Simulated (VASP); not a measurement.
Level of theory: PBE GGA with D3 dispersion (Becke-Johnson damping), VASP's PBE PAW potentials (set 64) (plane waves; VASP).

The input files of a VASP run:

KPOINTS:
```
K-points
0
Gamma
9 9 9
0 0 0
```

**POSCAR**
```
YN
1
    0.0000000000     2.4815604905     2.4815604905
    2.4815604905     0.0000000000     2.4815604905
    2.4815604905     2.4815604905     0.0000000000
Y N
1 1
Direct
  0.0000000000   0.0000000000   0.0000000000
  0.5000000000   0.5000000000   0.5000000000
```

### INCAR
```
! general
SYSTEM   =  YN
PREC     =  Accurate
ENCUT    =  520   ! plane-wave cut-off (eV)
LREAL    =  F   ! projection in real space or not
LASPH    =  T

! electronic loop
EDIFF    =  1E-7   ! SCF stop (eV)
NELM     =  100   ! most electronic steps
ALGO     =  Normal
LMAXMIX  =  4   ! l cut-off of mixed one-centre charges

! smearing
ISMEAR   =  0   ! Gaussian
SIGMA    =  0.05   ! width (eV)

! functional
GGA      =  PE   ! PBE
IVDW     =  12

! ions
ISIF     =  2   ! forces and stress, cell fixed

! output
LWAVE    =  F
LCHARG   =  F
```

POTCAR, in this order: Y_sv N (PBE.64 set). Program: vasp_std.

The run wrote:

OUTCAR:
```
 ion  position               nearest neighbor table
   1  0.000  0.000  0.000-   2 2.48   2 2.48   2 2.48   2 2.48   2 2.48   2 2.48
   2  0.500  0.500  0.500-   1 2.48   1 2.48   1 2.48   1 2.48   1 2.48   1 2.48
  LATTYP: Found a face centered cubic cell.
 ALAT       =     4.9631209810
 Subroutine PRICEL returns:
 Original cell was already a primitive cell.
 Subroutine GETGRP returns: Found 48 space group operations
The static configuration has the point symmetry O_h .
The dynamic configuration has the point symmetry O_h .
 Subroutine INISYM returns: Found 48 space group operations
 Subroutine IBZKPT returns following result:
 Found     35 irreducible k-points:

 Following reciprocal coordinates:
            Coordinates               Weight
  0.000000  0.000000  0.000000      1.000000
  0.111111  0.000000  0.000000      8.000000
  0.222222  0.000000  0.000000      8.000000
  0.333333  0.000000  0.000000      8.000000
  0.444444  0.000000  0.000000      8.000000
  0.111111  0.111111  0.000000      6.000000
  0.222222  0.111111  0.000000     24.000000
  0.333333  0.111111  0.000000     24.000000
  0.444444  0.111111  0.000000     24.000000
 -0.444444  0.111111  0.000000     24.000000
 -0.333333  0.111111  0.000000     24.000000
 -0.222222  0.111111  0.000000     24.000000
 -0.111111  0.111111  0.000000     12.000000
  0.222222  0.222222  0.000000      6.000000
  0.333333  0.222222  0.000000     24.000000
  0.444444  0.222222  0.000000     24.000000
 -0.444444  0.222222  0.000000     24.000000
 -0.333333  0.222222  0.000000     24.000000
 -0.222222  0.222222  0.000000     12.000000
  0.333333  0.333333  0.000000      6.000000
  0.444444  0.333333  0.000000     24.000000
 -0.444444  0.333333  0.000000     24.000000
 -0.333333  0.333333  0.000000     12.000000
  0.444444  0.444444  0.000000      6.000000
...
```

**OSZICAR**
```
       N       E                     dE             d eps       ncg     rms          rms(c)
DAV:   1     0.566622667830E+02    0.56662E+02   -0.87543E+03   840   0.134E+03
DAV:   2    -0.185208378287E+02   -0.75183E+02   -0.68637E+02  1140   0.250E+02
DAV:   3    -0.218338924330E+02   -0.33131E+01   -0.32885E+01  1108   0.472E+01
DAV:   4    -0.219296755453E+02   -0.95783E-01   -0.95735E-01  1032   0.741E+00
DAV:   5    -0.219320331914E+02   -0.23576E-02   -0.23576E-02  1116   0.931E-01    0.286E+01
DAV:   6    -0.184281073168E+02    0.35039E+01   -0.18647E+01   992   0.302E+01    0.302E+01
DAV:   7    -0.182369946185E+02    0.19111E+00   -0.14242E+00  1028   0.902E+00    0.227E+01
DAV:   8    -0.182242250706E+02    0.12770E-01   -0.31740E-01  1024   0.527E+00    0.853E+00
DAV:   9    -0.182101200815E+02    0.14105E-01   -0.53153E-02  1040   0.196E+00    0.704E-01
DAV:  10    -0.182102852441E+02   -0.16516E-03   -0.73096E-04  1064   0.272E-01    0.611E-01
DAV:  11    -0.182105301888E+02   -0.24494E-03   -0.87613E-04   992   0.324E-01    0.839E-02
DAV:  12    -0.182105222976E+02    0.78911E-05   -0.10251E-04  1032   0.891E-02    0.132E-01
DAV:  13    -0.182105212900E+02    0.10076E-05   -0.49865E-06  1064   0.219E-02    0.347E-02
DAV:  14    -0.182105209142E+02    0.37575E-06   -0.65355E-07  1084   0.760E-03    0.135E-02
DAV:  15    -0.182105205865E+02    0.32777E-06   -0.30931E-07   952   0.548E-03    0.121E-03
DAV:  16    -0.182105205384E+02    0.48073E-07   -0.57316E-09   480   0.814E-04
   1 F= -.18827757E+02 E0= -.18827757E+02  d E =-.126525E-07
```

### OUTCAR
```
------------------------ aborting loop because EDIFF is reached ----------------------------------------
 Edisp (eV)   -0.61724
  FORCE on cell =-STRESS in cart. coord.  units (eV):
  Direction    XX          YY          ZZ          XY          YZ          ZX
  --------------------------------------------------------------------------------------
  Total      -1.64584    -1.64584    -1.64584     0.00000    -0.00000     0.00000
  in kB     -86.27669   -86.27669   -86.27669     0.00000    -0.00000     0.00000
  external pressure =      -86.28 kB  Pullay stress =        0.00 kB
  volume of cell :       30.56
      direct lattice vectors                 reciprocal lattice vectors
     0.000000000  2.481560491  2.481560491    -0.201486122  0.201486122  0.201486122
     2.481560491  0.000000000  2.481560491     0.201486122 -0.201486122  0.201486122
     2.481560491  2.481560491  0.000000000     0.201486122  0.201486122 -0.201486122
 POSITION                                       TOTAL-FORCE (eV/Angst)
 -----------------------------------------------------------------------------------
      0.00000      0.00000      0.00000        -0.000000      0.000000      0.000000
      2.48156      2.48156      2.48156         0.000000     -0.000000     -0.000000
 -----------------------------------------------------------------------------------
    total drift:                                0.000000      0.000000      0.000000
  FREE ENERGIE OF THE ION-ELECTRON SYSTEM (eV)
  ---------------------------------------------------
  free  energy   TOTEN  =       -18.8277565734 eV

  energy  without entropy=      -18.8277565608  energy(sigma->0) =      -18.82775657
```
(Selected blocks of OUTCAR.)

OUTCAR:
```
 val. band max:        3.8874330800   @ k =   0.0000   0.0000   0.0000

 cond. band min:       4.2062024400   @ k =   0.4444   0.4444   0.0000


 Fermi energy:         4.0442247562

 k-point     1 :       0.0000    0.0000    0.0000
  band No.  band energies     occupation
      1     -37.1438      2.00000
      2     -16.8209      2.00000
      3     -16.8209      2.00000
      4     -16.8209      2.00000
      5      -8.9096      2.00000
      6       3.8874      1.99999
      7       3.8874      1.99999
      8       3.8874      1.99999
      9       6.9550      0.00000
     10       6.9550      0.00000
     11       6.9550      0.00000
     12       7.6356      0.00000

 k-point     2 :       0.1111    0.0000    0.0000
  band No.  band energies     occupation
      1     -37.1326      2.00000
      2     -16.9459      2.00000
      3     -16.8297      2.00000
      4     -16.8297      2.00000
      5      -8.7224      2.00000
      6       3.1488      2.00000
      7       3.5031      2.00000
      8       3.5031      2.00000
      9       7.0326      0.00000
     10       7.2392      0.00000
     11       7.2392      0.00000
     12       8.3449      0.00000

 k-point     3 :       0.2222    0.0000    0.0000
  band No.  band energies     occupation
      1     -37.1040      2.00000
      2     -17.2434      2.00000
      3     -16.8517      2.00000
      4     -16.8517      2.00000
      5      -8.2570      2.00000
      6       1.8334      2.00000
      7       2.7705      2.00000
      8       2.7705      2.00000
      9       7.3065      0.00000
     10       7.9824      0.00000
     11       7.9824      0.00000
     12       9.7047      0.00000

 k-point     4 :       0.3333    0.0000    0.0000
  band No.  band energies     occupation
      1     -37.0713      2.00000
      2     -17.5546      2.00000
      3     -16.8765      2.00000
      4     -16.8765      2.00000
      5      -7.7303      2.00000
      6       0.6877      2.00000
...
```

The compound is YN in the rock salt structure. This cell is one point of a volume scan, at 1.06 of the reference volume.
